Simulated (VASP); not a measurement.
Calculation: LDA (Ceperley-Alder, Perdew-Zunger) with spin-orbit coupling, VASP's LDA PAW potentials (set 64) (plane waves; VASP).

The input files of a VASP run:

**POSCAR**
```
Ba(CdP)2
1
    4.3309400431     0.0000000000     0.0000000000
   -2.1654700215     3.7507041723     0.0000000000
    0.0000000000     0.0000000000     7.4062258496
Ba Cd P
1 2 2
Direct
  0.0000000000   0.0000000000   0.0000000000
  0.6666670000   0.3333330000   0.3692502404
  0.3333330000   0.6666670000   0.6307497596
  0.6666670000   0.3333330000   0.7342974927
  0.3333330000   0.6666670000   0.2657025073
```

### KPOINTS
```
Automatic mesh
0
Gamma
5 5 3
0 0 0
```

INCAR:
```
SYSTEM = Ba(CdP)2
PREC = Accurate; ENCUT = 400; LREAL = .FALSE.
LASPH = .TRUE.
EDIFF = 1E-6; NELM = 100; ALGO = Normal
LMAXMIX = 4
ISMEAR = 0; SIGMA = 0.05
GGA_COMPAT = .FALSE.
MAGMOM = 0 0 0 0 0 0 0 0 0 0 0 0 0 0 0
LSORBIT = .TRUE.
LWAVE = .FALSE.; LCHARG = .FALSE.
```

**KPOINTS_OPT**
```
k-points along high-symmetry lines
5
Line-mode
Reciprocal
  0.000000   0.000000   0.000000 ! GAMMA
  0.500000   0.000000   0.000000 ! M

  0.500000   0.000000   0.000000 ! M
  0.333333   0.333333   0.000000 ! K

  0.333333   0.333333   0.000000 ! K
  0.000000   0.000000   0.000000 ! GAMMA

  0.000000   0.000000   0.000000 ! GAMMA
  0.000000   0.000000   0.500000 ! A

  0.000000   0.000000   0.500000 ! A
  0.500000   0.000000   0.500000 ! L

  0.500000   0.000000   0.500000 ! L
  0.333333   0.333333   0.500000 ! H

  0.333333   0.333333   0.500000 ! H
  0.000000   0.000000   0.500000 ! A

  0.500000   0.000000   0.500000 ! L
  0.500000   0.000000   0.000000 ! M

  0.333333   0.333333   0.500000 ! H
  0.333333   0.333333   0.000000 ! K
```

POTCAR, in this order: Ba_sv Cd P (LDA.64 set). Program: vasp_ncl.

Output of the run:

**OUTCAR**
```
 ion  position               nearest neighbor table
   1  0.000  0.000  0.000-   4 3.18   5 3.18   4 3.18   5 3.18   4 3.18   5 3.18   2 3.71   3 3.71
                             3 3.71   2 3.71   2 3.71   3 3.71
   2  0.667  0.333  0.369-   5 2.62   5 2.62   5 2.62   4 2.70   3 3.16   3 3.16   3 3.16   1 3.71
                             1 3.71   1 3.71
   3  0.333  0.667  0.631-   4 2.62   4 2.62   4 2.62   5 2.70   2 3.16   2 3.16   2 3.16   1 3.71
                             1 3.71   1 3.71
   4  0.667  0.333  0.734-   3 2.62   3 2.62   3 2.62   2 2.70   1 3.18   1 3.18   1 3.18
   5  0.333  0.667  0.266-   2 2.62   2 2.62   2 2.62   3 2.70   1 3.18   1 3.18   1 3.18
  LATTYP: Found a hexagonal cell.
 ALAT       =     4.3309400431
 C/A-ratio  =     1.7100735120
 Subroutine PRICEL returns:
 Original cell was already a primitive cell.
 Subroutine GETGRP returns: Found 12 space group operations
The static configuration has the point symmetry D_3d.
The dynamic configuration has the point symmetry D_3d.
The overall configuration has the point symmetry D_3d.
 Subroutine INISYM returns: Found 12 space group operations
 Subroutine IBZKPT returns following result:
 Found     12 irreducible k-points:

 Following reciprocal coordinates:
            Coordinates               Weight
  0.000000  0.000000  0.000000      1.000000
  0.200000  0.000000  0.000000      6.000000
  0.400000  0.000000  0.000000      6.000000
  0.200000  0.200000  0.000000      6.000000
  0.400000  0.200000  0.000000      6.000000
  0.000000  0.000000  0.333333      2.000000
  0.200000  0.000000  0.333333      6.000000
  0.000000  0.200000  0.333333      6.000000
  0.400000  0.000000  0.333333      6.000000
  0.000000  0.400000  0.333333      6.000000
  0.200000  0.200000  0.333333     12.000000
  0.400000  0.200000  0.333333     12.000000
   k-points           NKPTS =     12   k-points in BZ     NKDIM =     12   number of bands    NBANDS=     52
   number of dos      NEDOS =    301   number of ions     NIONS =      5
   total plane-waves  NPLWV =  37632
   dimension x,y,z NGX =    28 NGY =   28 NGZ =   48
...
```

### OSZICAR
```
       N       E                     dE             d eps       ncg     rms          rms(c)
DAV:   1     0.273529518023E+03    0.27353E+03   -0.18196E+04  1248   0.127E+03
DAV:   2    -0.382890970450E+01   -0.27736E+03   -0.27053E+03  1452   0.339E+02
DAV:   3    -0.220858719870E+02   -0.18257E+02   -0.18151E+02  1532   0.877E+01
DAV:   4    -0.225800895743E+02   -0.49422E+00   -0.49356E+00  1928   0.111E+01
DAV:   5    -0.225866936107E+02   -0.66040E-02   -0.66028E-02  1520   0.119E+00    0.105E+01
DAV:   6    -0.206654389751E+02    0.19213E+01   -0.60043E+00  1492   0.222E+01    0.866E+00
DAV:   7    -0.206438047553E+02    0.21634E-01   -0.13998E+00  1424   0.594E+00    0.490E+00
DAV:   8    -0.206223616324E+02    0.21443E-01   -0.13106E-01  1472   0.341E+00    0.999E-01
DAV:   9    -0.206184625665E+02    0.38991E-02   -0.17738E-02  1452   0.133E+00    0.393E-01
DAV:  10    -0.206184897755E+02   -0.27209E-04   -0.24526E-03  1556   0.296E-01    0.135E-01
DAV:  11    -0.206184168567E+02    0.72919E-04   -0.25938E-04  1480   0.108E-01    0.720E-02
DAV:  12    -0.206184130076E+02    0.38491E-05   -0.10539E-04  1504   0.507E-02    0.243E-02
DAV:  13    -0.206184149344E+02   -0.19267E-05   -0.84161E-06  1464   0.199E-02    0.146E-02
DAV:  14    -0.206184151441E+02   -0.20973E-06   -0.55770E-07   788   0.489E-03
   1 F= -.20618415E+02 E0= -.20618415E+02  d E =-.726592E-15  mag=    -0.0000     0.0000    -0.0000
       N       E                     dE             ncg
       N       E                     dE             ncg
       N       E                     dE             ncg
       N       E                     dE             ncg
```

File OUTCAR:
```
------------------------ aborting loop because EDIFF is reached ----------------------------------------
  FORCE on cell =-STRESS in cart. coord.  units (eV):
  Direction    XX          YY          ZZ          XY          YZ          ZX
  --------------------------------------------------------------------------------------
  Total       -0.0316641     -0.0316641      0.0096591     -0.0000000      0.0000000     -0.0000000
  in kB       -0.4216822     -0.4216822      0.1286338     -0.0000000      0.0000000     -0.0000000
  external PRESSURE =      -0.2382435 kB  Pullay stress =       0.0000000 kB
  volume of cell :      120.31
      direct lattice vectors                 reciprocal lattice vectors
     4.330940043  0.000000000  0.000000000     0.230896755  0.133308301  0.000000000
    -2.165470022  3.750704172  0.000000000     0.000000000  0.266616602  0.000000000
     0.000000000  0.000000000  7.406225850     0.000000000  0.000000000  0.135021537
 POSITION                                       TOTAL-FORCE (eV/Angst)
 -----------------------------------------------------------------------------------
      0.00000      0.00000      0.00000        -0.000000      0.000000     -0.000000
      2.16547      1.25023      2.73475         0.000000     -0.000000     -0.016760
     -0.00000      2.50047      4.67148        -0.000000      0.000000      0.016760
      2.16547      1.25023      5.43837        -0.000000      0.000000     -0.011493
     -0.00000      2.50047      1.96785         0.000000     -0.000000      0.011493
 -----------------------------------------------------------------------------------
    total drift:                                0.000000     -0.000000     -0.000000
  FREE ENERGIE OF THE ION-ELECTRON SYSTEM (eV)
  ---------------------------------------------------
  free  energy   TOTEN  =       -20.6184151441 eV

  energy  without entropy=      -20.6184151441  energy(sigma->0) =      -20.61841514

 Ion:    1  E_soc:     -0.4123433

 Ion:    2  E_soc:     -0.0637624

 Ion:    3  E_soc:     -0.0637624

 Ion:    4  E_soc:     -0.0012527

 Ion:    5  E_soc:     -0.0012527
```
(Selected blocks of OUTCAR.)

OUTCAR:
```
 val. band max:        3.4808058526   @ k =   0.0000   0.0000   0.0000

 cond. band min:       4.1520997079   @ k =   0.0000   0.0000   0.3333


 Fermi energy:         3.7404809730

 k-point     1 :       0.0000    0.0000    0.0000
  band No.  band energies     occupation
      1     -23.8712      1.00000
      2     -23.8712      1.00000
      3     -10.5327      1.00000
      4     -10.5327      1.00000
      5      -8.9097      1.00000
      6      -8.9097      1.00000
      7      -8.3354      1.00000
      8      -8.3354      1.00000
      9      -7.4767      1.00000
     10      -7.4767      1.00000
     11      -6.6781      1.00000
     12      -6.6781      1.00000
     13      -5.6932      1.00000
     14      -5.6932      1.00000
     15      -5.6891      1.00000
     16      -5.6891      1.00000
     17      -5.5840      1.00000
     18      -5.5840      1.00000
     19      -5.3704      1.00000
     20      -5.3704      1.00000
     21      -4.9849      1.00000
     22      -4.9849      1.00000
     23      -4.9106      1.00000
     24      -4.9106      1.00000
     25      -4.7466      1.00000
     26      -4.7466      1.00000
     27      -4.7029      1.00000
     28      -4.7029      1.00000
     29      -4.5876      1.00000
     30      -4.5876      1.00000
     31      -4.1680      1.00000
     32      -4.1680      1.00000
     33      -1.0899      1.00000
     34      -1.0899      1.00000
     35       2.1712      1.00000
     36       2.1712      1.00000
     37       2.1936      1.00000
     38       2.1936      1.00000
     39       3.3246      1.00000
     40       3.3246      1.00000
     41       3.4379      1.00000
     42       3.4379      1.00000
     43       3.4808      1.00000
     44       3.4808      1.00000
     45       4.2254      0.00000
     46       4.2254      0.00000
     47       4.3354      0.00000
     48       4.3354      0.00000
     49       5.2549      0.00000
     50       5.2549      0.00000
     51       6.0574      0.00000
...
```

The structure comes from a computed database's BaCd2P2 entry (P-3m1); how it stands against other phases isn't given here. It was relaxed first, which changed the volume by -7 %.
